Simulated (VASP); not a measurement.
# TePdO in VASP: a series of runs, part 2 of 2

VASP 6.6.1.

### 4 Single point, PBE

Input file INCAR:

```
SYSTEM = TePdO
PREC = Accurate
ENCUT = 520
EDIFF = 1E-6
ISMEAR = 1
SIGMA = 0.5
LREAL = .False.
LASPH = .True.
NELM = 60
ALGO = Normal
ISIF = 2
LWAVE = .False.
LCHARG = .False.
LDIPOL = .True.
IDIPOL = 3
DIPOL = 0.5 0.5 0.304
GGA = PE
NBANDS = 18
```

Input file KPOINTS:

```
Automatic mesh
0
Gamma
  6 6 1
  0 0 0
```

Input file POSCAR:

```
TePdO
1.0
    3.5829981333      0.0000000000      0.0000000000
   -1.7914990667      3.1029674052      0.0000000000
    0.0000000000      0.0000000000     29.6027251312
Pd O Te
1 1 1
Direct
    0.0000000000      0.0000000000      0.3109476040
    0.3333333333      0.6666666667      0.3393902840
    0.6666666667      0.3333333333      0.2617403034
```

Potentials or basis: VASP PAW PBE potentials, release 64 (Pd, O, Te).

Started as:

```
$ cat potpaw_PBE.64/Pd/POTCAR potpaw_PBE.64/O/POTCAR potpaw_PBE.64/Te/POTCAR > POTCAR
$ mpirun -np 1 vasp_std > vasp.out
```

OUTCAR:

```text
SYSTEM = TePdO
   PREC = Accurate
   ENCUT = 520
   EDIFF = 1E-6
   ISMEAR = 1
   LREAL = .False.
   LASPH = .True.
   NELM = 60
   ISIF = 2
   GGA = PE

 ion  position               nearest neighbor table
   1  0.000  0.000  0.311-   2 2.23   2 2.23   2 2.23   3 2.53   3 2.53   3 2.53
   2  0.333  0.667  0.339-   1 2.23   1 2.23   1 2.23
   3  0.667  0.333  0.262-   1 2.53   1 2.53   1 2.53

  LATTYP: Found a hexagonal cell.
 ALAT       =     3.5829981333
 C/A-ratio  =     8.2619984800

  Lattice vectors:

 A1 = (   3.5829981333,   0.0000000000,   0.0000000000)
 A2 = (  -1.7914990667,   3.1029674052,   0.0000000000)
 A3 = (   0.0000000000,   0.0000000000,  29.6027251312)

Analysis of symmetry for initial positions (statically):
=====================================================================
 Subroutine PRICEL returns:
 Original cell was already a primitive cell.

 Routine SETGRP: Setting up the symmetry group for a
 hexagonal supercell.

 Subroutine GETGRP returns: Found  6 space group operations
 (whereof  6 operations were pure point group operations)
 out of a pool of 24 trial point group operations.

The static configuration has the point symmetry C_3v.

Analysis of symmetry for dynamics (positions and initial velocities):
=====================================================================
 Subroutine PRICEL returns:
 Original cell was already a primitive cell.

 Routine SETGRP: Setting up the symmetry group for a
 hexagonal supercell.

 Subroutine GETGRP returns: Found  6 space group operations
 (whereof  6 operations were pure point group operations)
 out of a pool of 24 trial point group operations.

The dynamic configuration has the point symmetry C_3v.

 Subroutine INISYM returns: Found  6 space group operations
 (whereof  6 operations are pure point group operations),
 and found     1 'primitive' translations

[... 103 lines left out ...]
   GGA     = PE    functional components
   LHFCALC =     F    Hartree Fock is set to
   AEXX    =    0.0000 exact exchange contribution
   IVDW    =     0    specifies the selected vdW correction
   LEPSILON=     F    determine dielectric tensor
   LRPA    =     F    only Hartree local field effects (RPA)
 non-spin polarized calculation
 Methfessel and Paxton  Order N= 1 SIGMA  =   0.50
  energy-cutoff  :      520.00
  volume of cell :      329.12
 maximum number of plane-waves:      8931
 NGX is ok and might be reduce to    28
   NGX = 13   NGY = 13   NGZ =111

 number of electron      22.0000002 magnetization

 dipolmoment           0.000000      0.000000      0.184292 electrons x Angstroem

 Free energy of the ion-electron system (eV)
  ---------------------------------------------------
  ext. energy  EPLUGINS =         0.00000000
  ---------------------------------------------------
  free energy    TOTEN  =       -13.30071517 eV

  energy without entropy =      -13.35667201  energy(sigma->0) =      -13.31936745

 E-fermi :  -3.6929     XC(G=0):  -2.1642

 val. band max:       -3.8540897076   @ k =   0.1667   0.1667   0.0000
 cond. band min:      -3.2400136161   @ k =   0.3333   0.1667   0.0000
 fundamental gap:      0.6140760915
 Fermi energy:        -3.6928899778

 k-point     1 :       0.0000    0.0000    0.0000
  band No.  band energies     occupation
      1     -20.5349      2.00000
      2     -16.4386      2.00000
      3      -8.8700      2.00000
      4      -8.8700      2.00000
      5      -8.6653      2.00000
      6      -6.8199      2.00000
[... 124 lines left out ...]
      5      -7.8473      2.00000
      6      -7.4654      2.00000
[... 10 lines left out ...]
     17       5.1477     -0.00000
     18       5.6209     -0.00000

------------------------ aborting loop because EDIFF is reached ----------------------------------------

 vacuum level on the upper side and lower side of the slab       (xc-potential included)         1.466        -1.480

  FORCE on cell =-STRESS in cart. coord.  units (eV):
  Direction    XX          YY          ZZ          XY          YZ          ZX
  --------------------------------------------------------------------------------------
  -------------------------------------------------------------------------------------
  Total        0.8063632      0.8063632      0.5917497     -0.0000000      0.0000000      0.0000000
  in kB        3.9254169      3.9254169      2.8806676     -0.0000000      0.0000000      0.0000000
  external PRESSURE =       3.5771671 kB  Pullay stress =       0.0000000 kB

 VOLUME and BASIS-vectors are now :
 -----------------------------------------------------------------------------
  energy-cutoff  :      520.00
  volume of cell :      329.12
      direct lattice vectors                 reciprocal lattice vectors
     3.582998133  0.000000000  0.000000000     0.279095875  0.161136079  0.000000000
    -1.791499067  3.102967405  0.000000000     0.000000000  0.322272157  0.000000000
     0.000000000  0.000000000 29.602725131     0.000000000  0.000000000  0.033780674

 POSITION                                       TOTAL-FORCE (eV/Angst)
 -----------------------------------------------------------------------------------
      0.00000      0.00000      9.20490         0.000000     -0.000000      0.285160
     -0.00000      2.06864     10.04688        -0.000000     -0.000000      0.086394
      1.79150      1.03432      7.74823         0.000000      0.000000     -0.371554
 -----------------------------------------------------------------------------------
    total drift:                               -0.000001      0.000000      0.000204

  FREE ENERGIE OF THE ION-ELECTRON SYSTEM (eV)
  ---------------------------------------------------
  free  energy   TOTEN  =       -13.3007151720 eV

  energy  without entropy=      -13.3566720085  energy(sigma->0) =      -13.31936745

 vacuum level on the upper side and lower side of the slab         3.522         0.525
```

stdout:

```text
POSCAR found type information on POSCAR PdO Te
 POSCAR found :  3 types and       3 ions
 scaLAPACK will be used
 LDA part: xc-table for (Slater+PW92), standard interpolation
 POSCAR, INCAR and KPOINTS ok, starting setup
 FFT: planning ... GRIDC
 FFT: planning ... GRID_SOFT
 FFT: planning ... GRID
 WAVECAR not read
 entering main loop
```

Run time: 1.8 min. Hardware: 1 thread of Intel Xeon Platinum 8259CL at 2.50GHz (Skylake/Cascade Lake), shared host; peak memory 0.43 GiB.

Results:

```
Free energy            : -13.3007 eV
Largest force          : 0.372 eV/Å
Band gap on the k mesh : none (metal or under the smearing width)
```

Forces on the atoms (eV/Å):
```
Pd   0.000  0.000  0.285
O    0.000  0.000  0.086
Te   0.000  0.000 -0.372
```

Levels at points of the mesh, in eV from the Fermi level:
```
           k point  band 7  band 8  band 9  band 10  band 11  band 12  band 13  band 14  band 15  band 16
(0.00, 0.00, 0.00)   -3.13   -2.20   -0.52    -0.36    -0.36     2.63     2.63     3.49     4.44     5.04
(0.50, 0.00, 0.00)   -2.94   -2.88   -2.19    -1.87    -0.86     1.15     1.88     4.53     5.71     7.25
```

The run has no spin-orbit coupling, so splittings on Te are missing.

### 5 The runs side by side

| smearing | gap on the mesh (eV) | largest force (eV/Å) |
| --- | --- | --- |
| fermi-dirac 0.02 eV | none | 0.42 |
| methfessel-paxton 0.05 eV | none | 0.42 |
| methfessel-paxton 0.5 eV | none | 0.37 |

Alike in all rows: task single point; level PBE; potentials or basis VASP PAW PBE potentials, release 64 (Pd, O, Te); no spin polarisation; cell as given; k mesh 6 × 6 × 1; cutoff (eV) 520.

Every run on the cell as given and a fine mesh finds a metal.

Total energies depend on the potentials used, so only differences within one code and one set of settings carry meaning.
